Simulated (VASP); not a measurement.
OSZICAR of a VASP run on WO3 (space group Pm-3m):

File OSZICAR:
```
...
DAV:   1    -0.782618906949E+02   -0.91105E-02   -0.19475E+00  1588   0.131E+01    0.103E+00
DAV:   2    -0.782580238587E+02    0.38668E-02   -0.47580E-02  1676   0.182E+00    0.631E-01
DAV:   3    -0.782526478328E+02    0.53760E-02   -0.11651E-02  1652   0.129E+00    0.103E-01
DAV:   4    -0.782528706718E+02   -0.22284E-03   -0.21831E-03  1568   0.599E-01    0.441E-02
DAV:   5    -0.782531222678E+02   -0.25160E-03   -0.65362E-04  1576   0.344E-01    0.339E-02
DAV:   6    -0.782525919336E+02    0.53033E-03   -0.44444E-04  1564   0.268E-01    0.435E-03
DAV:   7    -0.782527873112E+02   -0.19538E-03   -0.59166E-05  1660   0.762E-02    0.179E-03
DAV:   8    -0.782527660161E+02    0.21295E-04   -0.21379E-06  1736   0.157E-02    0.108E-03
DAV:   9    -0.782527825134E+02   -0.16497E-04   -0.13058E-06  1600   0.127E-02    0.309E-04
DAV:  10    -0.782527787687E+02    0.37447E-05   -0.24474E-07  1288   0.595E-03    0.282E-04
DAV:  11    -0.782527786745E+02    0.94153E-07   -0.28655E-08   840   0.201E-03
  12 F= -.78252779E+02 E0= -.78252779E+02  d E =-.232000E-18
       N       E                     dE             d eps       ncg     rms          rms(c)
DAV:   1    -0.782715906977E+02   -0.18812E-01   -0.22421E+00  1568   0.146E+01    0.153E+00
DAV:   2    -0.782592868579E+02    0.12304E-01   -0.55921E-02  1640   0.206E+00    0.920E-01
DAV:   3    -0.782541243147E+02    0.51625E-02   -0.21983E-02  1696   0.172E+00    0.186E-01
DAV:   4    -0.782527012025E+02    0.14231E-02   -0.34780E-03  1576   0.739E-01    0.758E-02
DAV:   5    -0.782531245344E+02   -0.42333E-03   -0.54430E-04  1620   0.294E-01    0.507E-02
DAV:   6    -0.782526170656E+02    0.50747E-03   -0.51643E-04  1572   0.272E-01    0.800E-03
DAV:   7    -0.782527807804E+02   -0.16371E-03   -0.71884E-05  1600   0.892E-02    0.376E-03
DAV:   8    -0.782527765607E+02    0.42197E-05   -0.22341E-06  1952   0.177E-02    0.164E-03
DAV:   9    -0.782527800157E+02   -0.34550E-05   -0.10560E-06  1608   0.128E-02    0.627E-04
DAV:  10    -0.782527798934E+02    0.12225E-06   -0.28290E-07  1456   0.627E-03    0.420E-04
DAV:  11    -0.782527802230E+02   -0.32952E-06   -0.11403E-07   868   0.435E-03    0.120E-04
DAV:  12    -0.782527802323E+02   -0.93760E-08   -0.65796E-09   820   0.842E-04
  13 F= -.78252780E+02 E0= -.78252780E+02  d E =-.233567E-18
       N       E                     dE             d eps       ncg     rms          rms(c)
DAV:   1    -0.782481499229E+02    0.46303E-02   -0.13734E+00   736   0.171E+01    0.740E-01
DAV:   2    -0.782608082830E+02   -0.12658E-01   -0.15961E-01   720   0.332E+00    0.442E-01
DAV:   3    -0.782577843872E+02    0.30239E-02   -0.42562E-03   816   0.785E-01    0.165E-01
DAV:   4    -0.782573183835E+02    0.46600E-03   -0.86893E-04   800   0.366E-01    0.176E-02
DAV:   5    -0.782572528760E+02    0.65508E-04   -0.22687E-04   732   0.195E-01    0.111E-02
DAV:   6    -0.782571452822E+02    0.10759E-03   -0.79689E-05   756   0.120E-01    0.360E-03
DAV:   7    -0.782572380179E+02   -0.92736E-04   -0.43858E-05   744   0.801E-02    0.153E-03
DAV:   8    -0.782571362988E+02    0.10172E-03   -0.27457E-05   736   0.572E-02    0.895E-04
DAV:   9    -0.782572143991E+02   -0.78100E-04   -0.12894E-05   736   0.405E-02    0.440E-04
DAV:  10    -0.782571973186E+02    0.17081E-04   -0.11090E-06   796   0.111E-02    0.245E-04
DAV:  11    -0.782571992813E+02   -0.19627E-05   -0.68002E-08   424   0.315E-03    0.103E-04
DAV:  12    -0.782572002824E+02   -0.10011E-05   -0.15146E-08   388   0.139E-03    0.396E-05
DAV:  13    -0.782571991351E+02    0.11473E-05   -0.96332E-09   384   0.111E-03    0.273E-05
DAV:  14    -0.782571996475E+02   -0.51239E-06   -0.11824E-09   384   0.361E-04    0.236E-05
DAV:  15    -0.782571994704E+02    0.17705E-06   -0.24966E-10   384   0.190E-04    0.145E-05
DAV:  16    -0.782571996736E+02   -0.20315E-06   -0.12288E-10   384   0.126E-04    0.532E-06
DAV:  17    -0.782571995993E+02    0.74239E-07   -0.35826E-11   380   0.758E-05
  14 F= -.78257200E+02 E0= -.78257200E+02  d E =-.467829E-18
       N       E                     dE             d eps       ncg     rms          rms(c)
DAV:   1    -0.782181872354E+02    0.39012E-01   -0.16149E+00   772   0.221E+01    0.430E-01
DAV:   2    -0.782564733321E+02   -0.38286E-01   -0.33944E-01   720   0.449E+00    0.187E-01
DAV:   3    -0.782569704582E+02   -0.49713E-03   -0.36075E-03   788   0.644E-01    0.107E-01
DAV:   4    -0.782570399448E+02   -0.69487E-04   -0.61156E-04   764   0.261E-01    0.280E-02
DAV:   5    -0.782571922810E+02   -0.15234E-03   -0.15792E-04   784   0.142E-01    0.133E-02
DAV:   6    -0.782571893144E+02    0.29666E-05   -0.22863E-05   756   0.589E-02    0.673E-03
DAV:   7    -0.782571882673E+02    0.10471E-05   -0.22964E-05   744   0.507E-02    0.335E-03
DAV:   8    -0.782571994360E+02   -0.11169E-04   -0.67853E-06   752   0.317E-02    0.825E-04
DAV:   9    -0.782571993462E+02    0.89882E-07   -0.43143E-07   792   0.897E-03
  15 F= -.78257199E+02 E0= -.78257199E+02  d E =-.468516E-18
       N       E                     dE             d eps       ncg     rms          rms(c)
DAV:   1    -0.782406559799E+02    0.16543E-01   -0.18781E+00  1080   0.175E+01    0.210E-01
DAV:   2    -0.782543124284E+02   -0.13656E-01   -0.13369E-01  1080   0.305E+00    0.116E-01
DAV:   3    -0.782548751471E+02   -0.56272E-03   -0.19739E-03  1172   0.522E-01    0.725E-02
DAV:   4    -0.782534667556E+02    0.14084E-02   -0.16971E-03  1120   0.417E-01    0.212E-02
DAV:   5    -0.782552099608E+02   -0.17432E-02   -0.71082E-04  1084   0.286E-01    0.100E-02
DAV:   6    -0.782551825389E+02    0.27422E-04   -0.47725E-05  1220   0.676E-02    0.675E-03
DAV:   7    -0.782552236288E+02   -0.41090E-04   -0.14863E-05  1120   0.414E-02    0.243E-03
DAV:   8    -0.782552273851E+02   -0.37563E-05   -0.31101E-06  1104   0.201E-02    0.883E-04
DAV:   9    -0.782552291483E+02   -0.17632E-05   -0.59392E-07  1164   0.938E-03    0.364E-04
DAV:  10    -0.782552292227E+02   -0.74466E-07   -0.20050E-07   840   0.530E-03
  16 F= -.78255229E+02 E0= -.78255229E+02  d E =-.637373E-18
       N       E                     dE             d eps       ncg     rms          rms(c)
DAV:   1    -0.782543235044E+02    0.90564E-03   -0.39083E+00  1104   0.134E+01    0.185E-01
DAV:   2    -0.782543280171E+02   -0.45127E-05   -0.47046E-02  1140   0.166E+00    0.130E-01
DAV:   3    -0.782535526010E+02    0.77542E-03   -0.31436E-03  1096   0.639E-01    0.704E-02
DAV:   4    -0.782506679632E+02    0.28846E-02   -0.50101E-03  1088   0.651E-01    0.286E-02
DAV:   5    -0.782550084647E+02   -0.43405E-02   -0.25628E-03  1080   0.511E-01    0.137E-02
DAV:   6    -0.782551034057E+02   -0.94941E-04   -0.25276E-04  1112   0.154E-01    0.115E-02
DAV:   7    -0.782552158735E+02   -0.11247E-03   -0.57895E-05  1124   0.767E-02    0.255E-03
DAV:   8    -0.782552281739E+02   -0.12300E-04   -0.54911E-06  1160   0.269E-02    0.160E-03
DAV:   9    -0.782552284752E+02   -0.30125E-06   -0.75208E-07  1172   0.999E-03    0.728E-04
DAV:  10    -0.782552290530E+02   -0.57786E-06   -0.42195E-07  1108   0.855E-03    0.447E-04
DAV:  11    -0.782552292803E+02   -0.22730E-06   -0.10812E-07   656   0.412E-03    0.178E-04
DAV:  12    -0.782552293302E+02   -0.49883E-07   -0.74886E-08   580   0.297E-03
  17 F= -.78255229E+02 E0= -.78255229E+02  d E =-.635369E-18
       N       E                     dE             d eps       ncg     rms          rms(c)
DAV:   1    -0.782549412214E+02    0.28806E-03   -0.27551E+00   732   0.117E+01    0.228E-01
DAV:   2    -0.782546637807E+02    0.27744E-03   -0.29816E-02   756   0.145E+00    0.119E-01
DAV:   3    -0.782519295345E+02    0.27342E-02   -0.41113E-03   760   0.757E-01    0.464E-02
DAV:   4    -0.782539538264E+02   -0.20243E-02   -0.27726E-03   720   0.562E-01    0.271E-02
DAV:   5    -0.782537622207E+02    0.19161E-03   -0.11190E-03   728   0.348E-01    0.136E-02
DAV:   6    -0.782541073693E+02   -0.34515E-03   -0.97390E-04   732   0.323E-01    0.692E-03
DAV:   7    -0.782544905296E+02   -0.38316E-03   -0.22945E-04   728   0.155E-01    0.184E-03
DAV:   8    -0.782545057863E+02   -0.15257E-04   -0.12215E-05   804   0.385E-02    0.887E-04
DAV:   9    -0.782545074716E+02   -0.16853E-05   -0.21892E-06   748   0.183E-02    0.385E-04
DAV:  10    -0.782545089478E+02   -0.14762E-05   -0.46712E-07   760   0.822E-03    0.274E-04
DAV:  11    -0.782545087284E+02    0.21934E-06   -0.65635E-08   424   0.322E-03    0.103E-04
DAV:  12    -0.782545088872E+02   -0.15882E-06   -0.71468E-08   392   0.278E-03    0.344E-05
DAV:  13    -0.782545088369E+02    0.50362E-07   -0.21410E-08   388   0.132E-03
  18 F= -.78254509E+02 E0= -.78254509E+02  d E =-.663319E-18
       N       E                     dE             d eps       ncg     rms          rms(c)
DAV:   1    -0.782598097068E+02   -0.53008E-02   -0.41885E+00   744   0.142E+01    0.419E-01
DAV:   2    -0.782554613439E+02    0.43484E-02   -0.47985E-02   760   0.185E+00    0.218E-01
DAV:   3    -0.782537677178E+02    0.16936E-02   -0.84969E-03   760   0.100E+00    0.887E-02
DAV:   4    -0.782541435727E+02   -0.37585E-03   -0.32539E-03   720   0.635E-01    0.538E-02
DAV:   5    -0.782541061723E+02    0.37400E-04   -0.11397E-03   744   0.385E-01    0.267E-02
DAV:   6    -0.782543689088E+02   -0.26274E-03   -0.78227E-04   728   0.320E-01    0.135E-02
DAV:   7    -0.782545033166E+02   -0.13441E-03   -0.10471E-04   728   0.108E-01    0.330E-03
DAV:   8    -0.782545073793E+02   -0.40627E-05   -0.99275E-06   800   0.367E-02    0.203E-03
DAV:   9    -0.782545077585E+02   -0.37919E-06   -0.17158E-06   748   0.164E-02    0.839E-04
DAV:  10    -0.782545088318E+02   -0.10733E-05   -0.58545E-07   740   0.946E-03    0.508E-04
DAV:  11    -0.782545088754E+02   -0.43632E-07   -0.39691E-08   404   0.242E-03
  19 F= -.78254509E+02 E0= -.78254509E+02  d E =-.661374E-18
```

### Question
Which electronic solver shows in the log?

### Answer
It is blocked Davidson (ALGO = Normal, or the opening steps of other solvers). The INCAR had ALGO = Normal.

### Question
Can the final energy be trusted as converged?

### Answer
Electronically yes: the calculation finished and met its thresholds. But this is a finite-difference run (IBRION = 6) for elastic constants and phonons, so the last energy belongs to a slightly distorted geometry, not to the undistorted crystal. It ran with EDIFF = 1E-7, NELM = 100 (r2SCAN meta-GGA, plane waves, VASP's PBE PAW potentials (set 64)).

The structure comes from a computed database's WO3 entry (Pm-3m); how it stands against other phases isn't given here. It was relaxed first as a cubic cell, which has imaginary phonon modes at Γ and so is a saddle point, not a minimum.
